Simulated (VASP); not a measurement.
# KNaH2 (alpha-NaFeO2 type (invented)) (R-3m) in VASP: single point with BLYP

Aim: the single point of KNaH2 (alpha-NaFeO2 type (invented)) with BLYP.

All numbers are computed with VASP 6.6.1; they aren't measurements. Logs are shortened: lines on timing, memory, paths and dates and some standing lists are left out, and cuts for length are marked.

## Step 1: The cell of the first run

It takes space group R-3m (No. 166, trigonal). The conventional cell has a = 3.664 Å, b = 3.664 Å, c = 18.232 Å, α = 90.00°, β = 90.00°, γ = 120.00°. Na (site symmetry -3m) has 6 H at 2.51 Å within 3.3 Å. Within 3.6 Å of K (site symmetry -3m) lie 6 H at 2.71 Å. Within 3.3 Å of H (site symmetry 3m) lie 3 Na at 2.51 Å and 3 K at 2.71 Å.

## Step 2: Single point, BLYP

INCAR

```
PREC = Accurate
ENCUT = 520
EDIFF = 1E-6
ISMEAR = 0
SIGMA = 0.01
LREAL = False
LASPH = True
NELM = 100
ALGO = Normal
ISIF = 2
LWAVE = False
LCHARG = False
GGA = B5
ALDAX = 1.0
AGGAX = 1.0
AGGAC = 1.0
ALDAC = 0.0
NBANDS = 17
```

KPOINTS

```
regular mesh
0
Gamma
  9 9 9
```

POSCAR

```
KNaH2
1.0
    1.8320190292      1.0577168484      6.0773265064
   -1.8320190292      1.0577168484      6.0773265064
    0.0000000000     -2.1154331906      6.0773265945
Na K H
1 1 2
Direct
    1.0000000000      0.0000000000      0.0000000000
    0.5000000000      0.5000000000      0.5000000000
    0.2596995309      0.2596995309      0.2596995309
    0.7403004691      0.7403004691      0.7403004691
```

Potentials or basis: VASP PAW PBE potentials, release 64 (Na_pv, K_sv, H).

Run with:

```console
$ cat potpaw_PBE.64/Na_pv/POTCAR potpaw_PBE.64/K_sv/POTCAR potpaw_PBE.64/H/POTCAR > POTCAR
$ mpirun -np 1 vasp_std > vasp.out
```

OUTCAR:

```text
PREC = Accurate
   ENCUT = 520
   EDIFF = 1E-6
   ISMEAR = 0
   LREAL = False
   LASPH = True
   NELM = 100
   ISIF = 2
   GGA = B5

 ion  position               nearest neighbor table
   1  0.000  0.000  0.000-
   2  0.500  0.500  0.500-
   3  0.260  0.260  0.260-
   4  0.740  0.740  0.740-

  LATTYP: Found a trigonal (rhomboedric) cell.
 ALAT       =     6.4349791080
 COS(alpha) =     0.8378952749

  Lattice vectors:

 A1 = (   1.8320190292,   1.0577168484,   6.0773265064)
 A2 = (  -1.8320190292,   1.0577168484,   6.0773265064)
 A3 = (   0.0000000000,  -2.1154331906,   6.0773265945)

Analysis of symmetry for initial positions (statically):
=====================================================================
 Subroutine PRICEL returns:
 Original cell was already a primitive cell.

 Routine SETGRP: Setting up the symmetry group for a
 trigonal (rhombohedral) supercell.

 Subroutine GETGRP returns: Found 12 space group operations
 (whereof 12 operations were pure point group operations)
 out of a pool of 12 trial point group operations.

The static configuration has the point symmetry D_3d.

Analysis of symmetry for dynamics (positions and initial velocities):
=====================================================================
 Subroutine PRICEL returns:
 Original cell was already a primitive cell.

 Routine SETGRP: Setting up the symmetry group for a
 trigonal (rhombohedral) supercell.

 Subroutine GETGRP returns: Found 12 space group operations
 (whereof 12 operations were pure point group operations)
 out of a pool of 12 trial point group operations.

The dynamic configuration has the point symmetry D_3d.

 Subroutine INISYM returns: Found 12 space group operations
 (whereof 12 operations are pure point group operations),
 and found     1 'primitive' translations

----------------------------------------------------------------------------------------

                                     Primitive cell

  volume of cell :      70.6583

  direct lattice vectors                    reciprocal lattice vectors
     1.832019029  1.057716848  6.077326506     0.272922929  0.157572128  0.054848675
    -1.832019029  1.057716848  6.077326506    -0.272922929  0.157572128  0.054848675
     0.000000000 -2.115433191  6.077326594     0.000000000 -0.315144252  0.054848688

  length of vectors
     6.434979108  6.434979108  6.434979108     0.319881663  0.319881663  0.319881663

  position of ions in fractional coordinates (direct lattice)
     0.000000000  0.000000000  0.000000000
     0.500000000  0.500000000  0.500000000
     0.259699531  0.259699531  0.259699531
     0.740300469  0.740300469  0.740300469

  ion indices of the primitive-cell ions
   primitive index   ion index
                 1           1
                 2           2
                 3           3
                 4           4

----------------------------------------------------------------------------------------

 KPOINTS: regular mesh

Automatic generation of k-mesh.
 Grid dimensions read from file:
 generate k-points for:    9    9    9

 Generating k-lattice:

  Cartesian coordinates                     Fractional coordinates (reciprocal lattice)
     0.030324770  0.017508014  0.006094297     0.111111111 -0.000000000  0.000000000
    -0.030324770  0.017508014  0.006094297    -0.000000000  0.111111111  0.000000000
     0.000000000 -0.035016028  0.006094299    -0.000000000 -0.000000000  0.111111111

  Length of vectors
     0.035542407  0.035542407  0.035542407

  Shift w.r.t. Gamma in fractional coordinates (k-lattice)
     0.000000000  0.000000000  0.000000000

 Subroutine IBZKPT returns following result:
 ===========================================

 Found     85 irreducible k-points:

 Following reciprocal coordinates:
            Coordinates               Weight
  0.000000  0.000000  0.000000      1.000000
  0.111111 -0.000000  0.000000      6.000000
  0.222222 -0.000000 -0.000000      6.000000
  0.333333 -0.000000 -0.000000      6.000000
  0.444444 -0.000000 -0.000000      6.000000
  0.111111  0.111111  0.000000      6.000000
[... 16 lines left out ...]
 -0.333333  0.333333  0.000000      6.000000
  0.444444  0.444444 -0.000000      6.000000
 [... further k-points ...]
   k-points           NKPTS =     85   k-points in BZ     NKDIM =     85   number of bands    NBANDS=     17
   number of dos      NEDOS =    301   number of ions     NIONS =      4
   total plane-waves  NPLWV = 110592
   dimension x,y,z NGX =    48 NGY =   48 NGZ =   48
   dimension x,y,z NGXF=    96 NGYF=   96 NGZF=   96
   ions per type =               1   1   2
   NGX,Y,Z   is equivalent  to a cutoff of  12.40, 12.40, 12.40 a.u.
   NGXF,Y,Z  is equivalent  to a cutoff of  24.80, 24.80, 24.80 a.u.
 SYSTEM =  unknown system
   PREC   = accura    normal or accurate (medium, high low for compatibility)
   ISTART =      0    job   : 0-new  1-cont  2-samecut
   ICHARG =      2    charge: 1-file 2-atom 10-const
   ISPIN  =      1    spin polarized calculation?
   LNONCOLLINEAR =      F non collinear calculations
   LSORBIT =      F    spin-orbit coupling
   LASPH  =      T    aspherical Exc in radial PAW
   ENCUT  =  520.0 eV  38.22 Ry    6.18 a.u.  11.96 11.96 11.96*2*pi/ulx,y,z
   NELM   =    100;   NELMIN=  2; NELMDL= -5     # of ELM steps
   EDIFF  = 0.1E-05   stopping-criterion for ELM
   LREAL  =      F    real-space projection
   EDIFFG = 0.1E-04   stopping-criterion for IOM
   NSW    =      0    number of steps for IOM
   IBRION =     -1    ionic relax: 0-MD 1-quasi-New 2-CG
   NFREE  =      0    steps in history (QN), initial steepest desc. (CG)
   ISIF   =      2    stress and relaxation
   ISYM   =      2    0-nonsym 1-usesym 2-fastsym
   POTIM  = 0.5000    time-step for ionic-motion
   TEBEG  =    0.0;   TEEND  =   0.0 temperature during run
   PSTRESS=    0.0 pullay stress
   NELECT =      18.0000    total number of electrons
   NUPDOWN=      -1.0000    fix difference up-down
   EMIN   =  10.00;   EMAX   =-10.00  energy-range for DOS
   EFERMI =   0.00;   METHOD = LEGACY
   ISMEAR =     0;   SIGMA  =   0.01  broadening in eV -4-tet -1-fermi 0-gaus
   EFERMI_NEDOS =   21; number of points for ismear=-14 and -15
   IALGO  =     38    algorithm
   IMIX   =      4    mixing-type and parameters
     AMIX     =   0.40;   BMIX     =  1.00
     AMIX_MAG =   1.60;   BMIX_MAG =  1.00
  volume/ion in A,a.u.               =      17.66       119.21
  Fermi-wavevector in a.u.,A,eV,Ry     =   1.037794  1.961147 14.653706  1.077017
  Thomas-Fermi vector in A             =   2.172249
   LORBIT       =      0    0 simple, 1 ext, 2 COOP (PROOUT), +10 PAW based schemes
   GGA     = B5    functional components
   LHFCALC =     F    Hartree Fock is set to
   AEXX    =    0.0000 exact exchange contribution
   IVDW    =     0    specifies the selected vdW correction
   LEPSILON=     F    determine dielectric tensor
   LRPA    =     F    only Hartree local field effects (RPA)
 non-spin polarized calculation
 Gauss-broadening in eV      SIGMA  =   0.01
  energy-cutoff  :      520.00
  volume of cell :       70.66
 maximum number of plane-waves:      1913
   NGX = 23   NGY = 23   NGZ = 23

 number of electron      17.9999997 magnetization

 Free energy of the ion-electron system (eV)
  ---------------------------------------------------
  ext. energy  EPLUGINS =         0.00000000
  ---------------------------------------------------
  free energy    TOTEN  =        -9.36971960 eV

  energy without entropy =       -9.36971960  energy(sigma->0) =       -9.36971960

 E-fermi :  -0.9906     XC(G=0):  -7.1907

 val. band max:       -1.0503869383   @ k =  -0.4444   0.1111   0.1111
 cond. band min:       2.6214665818   @ k =   0.0000   0.0000   0.0000
 fundamental gap:      3.6718535201
 Fermi energy:        -0.9906056109

 k-point     1 :       0.0000    0.0000    0.0000
  band No.  band energies     occupation
      1     -30.0664      2.00000
      2     -23.5456      2.00000
      3     -23.4832      2.00000
      4     -23.4832      2.00000
      5     -13.6397      2.00000
      6     -13.4271      2.00000
[... 9 lines left out ...]
     16       8.5322      0.00000
     17       9.0634      0.00000

 k-point     2 :       0.1111   -0.0000    0.0000
  band No.  band energies     occupation
      1     -30.0591      2.00000
      2     -23.5449      2.00000
      3     -23.4870      2.00000
      4     -23.4841      2.00000
      5     -13.6268      2.00000
      6     -13.4928      2.00000
[... 9 lines left out ...]
     16       8.5218      0.00000
     17       9.1335      0.00000

 k-point     3 :       0.2222   -0.0000   -0.0000
  band No.  band energies     occupation
      1     -30.0404      2.00000
      2     -23.5433      2.00000
      3     -23.4968      2.00000
      4     -23.4864      2.00000
      5     -13.6544      2.00000
      6     -13.5936      2.00000
[... 9 lines left out ...]
     16       8.6773      0.00000
     17       9.0137      0.00000

 k-point     4 :       0.3333   -0.0000   -0.0000
  band No.  band energies     occupation
      1     -30.0191      2.00000
      2     -23.5414      2.00000
      3     -23.5078      2.00000
      4     -23.4890      2.00000
      5     -13.8305      2.00000
      6     -13.5557      2.00000
[... 9 lines left out ...]
     16       8.6320      0.00000
     17       9.7407      0.00000

 k-point     5 :       0.4444   -0.0000   -0.0000
  band No.  band energies     occupation
      1     -30.0052      2.00000
      2     -23.5401      2.00000
      3     -23.5150      2.00000
      4     -23.4907      2.00000
      5     -13.9416      2.00000
      6     -13.5389      2.00000
[... 9 lines left out ...]
     16       9.7376      0.00000
     17      10.4197      0.00000

 k-point     6 :       0.1111    0.1111    0.0000
  band No.  band energies     occupation
      1     -30.0591      2.00000
      2     -23.5449      2.00000
      3     -23.4870      2.00000
      4     -23.4841      2.00000
      5     -13.6271      2.00000
      6     -13.4928      2.00000
[... 9 lines left out ...]
     16       8.5939      0.00000
     17       9.2003      0.00000

 k-point     7 :       0.2222    0.1111   -0.0000
  band No.  band energies     occupation
      1     -30.0461      2.00000
      2     -23.5437      2.00000
      3     -23.4935      2.00000
      4     -23.4860      2.00000
      5     -13.6043      2.00000
      6     -13.6002      2.00000
[... 9 lines left out ...]
     16       8.7854      0.00000
     17       8.9007      0.00000

 k-point     8 :       0.3333    0.1111    0.0000
  band No.  band energies     occupation
      1     -30.0261      2.00000
      2     -23.5420      2.00000
      3     -23.5031      2.00000
      4     -23.4893      2.00000
      5     -13.7549      2.00000
      6     -13.5688      2.00000
[... 9 lines left out ...]
     16       8.6608      0.00000
     17       9.4898      0.00000
[... 203 lines left out ...]
      1     -30.0097      2.00000
      2     -23.5406      2.00000
      3     -23.5084      2.00000
      4     -23.4944      2.00000
      5     -13.8369      2.00000
      6     -13.6047      2.00000
[... 9 lines left out ...]
     16       9.2712      0.00000
     17       9.5814      0.00000

 k-point    20 :       0.3333    0.3333   -0.0000
  band No.  band energies     occupation
      1     -30.0191      2.00000
      2     -23.5414      2.00000
      3     -23.5079      2.00000
      4     -23.4890      2.00000
      5     -13.8300      2.00000
      6     -13.5563      2.00000
[... 9 lines left out ...]
     16       8.6000      0.00000
     17       8.8416      0.00000

 k-point    21 :       0.4444    0.3333    0.0000
  band No.  band energies     occupation
      1     -30.0084      2.00000
      2     -23.5405      2.00000
      3     -23.5115      2.00000
      4     -23.4922      2.00000
      5     -13.8849      2.00000
      6     -13.5660      2.00000
[... 9 lines left out ...]
     16       8.9139      0.00000
     17       9.7032      0.00000

 k-point    22 :      -0.4444    0.3333    0.0000
  band No.  band energies     occupation
      1     -29.9990      2.00000
      2     -23.5397      2.00000
      3     -23.5110      2.00000
      4     -23.4987      2.00000
      5     -13.8736      2.00000
      6     -13.6741      2.00000
[... 9 lines left out ...]
     16       8.7993      0.00000
     17      10.0930      0.00000

 k-point    23 :      -0.3333    0.3333    0.0000
  band No.  band energies     occupation
      1     -29.9953      2.00000
      2     -23.5393      2.00000
      3     -23.5060      2.00000
      4     -23.5060      2.00000
      5     -13.7936      2.00000
      6     -13.7931      2.00000
[... 9 lines left out ...]
     16       9.0207      0.00000
     17       9.5675      0.00000

 k-point    24 :       0.4444    0.4444   -0.0000
  band No.  band energies     occupation
      1     -30.0051      2.00000
      2     -23.5402      2.00000
      3     -23.5151      2.00000
      4     -23.4907      2.00000
      5     -13.9407      2.00000
      6     -13.5388      2.00000
[... 9 lines left out ...]
     16       9.1772      0.00000
     17       9.2257      0.00000

 [... further k-points ...]

------------------------ aborting loop because EDIFF is reached ----------------------------------------

  FORCE on cell =-STRESS in cart. coord.  units (eV):
  Direction    XX          YY          ZZ          XY          YZ          ZX
  --------------------------------------------------------------------------------------
  -------------------------------------------------------------------------------------
  Total        0.4895702      0.4895702      0.4626253      0.0000000     -0.0000000      0.0000000
  in kB       11.1010081     11.1010081     10.4900315      0.0000000     -0.0000000      0.0000000
  external PRESSURE =      10.8973492 kB  Pullay stress =       0.0000000 kB

 VOLUME and BASIS-vectors are now :
 -----------------------------------------------------------------------------
  energy-cutoff  :      520.00
  volume of cell :       70.66
      direct lattice vectors                 reciprocal lattice vectors
     1.832019029  1.057716848  6.077326506     0.272922929  0.157572128  0.054848675
    -1.832019029  1.057716848  6.077326506    -0.272922929  0.157572128  0.054848675
     0.000000000 -2.115433191  6.077326594     0.000000000 -0.315144252  0.054848688

 POSITION                                       TOTAL-FORCE (eV/Angst)
 -----------------------------------------------------------------------------------
      0.00000      0.00000      0.00000        -0.000000     -0.000000     -0.000000
      0.00000      0.00000      9.11599         0.000000     -0.000000     -0.000000
      0.00000      0.00000      4.73484        -0.000000      0.000000      0.018404
      0.00000      0.00000     13.49714        -0.000000     -0.000000     -0.018404
 -----------------------------------------------------------------------------------
    total drift:                                0.000000      0.000000     -0.000000

  FREE ENERGIE OF THE ION-ELECTRON SYSTEM (eV)
  ---------------------------------------------------
  free  energy   TOTEN  =        -9.3697195999 eV

  energy  without entropy=       -9.3697195999  energy(sigma->0) =       -9.36971960
```

Run time: 3.2 min. Hardware: 1 thread of AMD EPYC 9R45 (Zen 5), shared host; peak memory 0.34 GiB.

Results:

| Quantity | Value |
| --- | --- |
| Free energy | -9.3697 eV |
| Pressure | 1.1 GPa |
| Largest force | 0.018 eV/Å |
| Band gap on the k mesh | 3.67 eV, indirect (least direct gap 3.93 eV) |

Forces on the atoms (eV/Å):
```
Na   0.000  0.000  0.000
K    0.000  0.000  0.000
H    0.000  0.000  0.018
H    0.000  0.000 -0.018
```

Caveat: the PAW data sets were made with another functional, which shifts forces and pressure a little. A k mesh can miss the band edges.
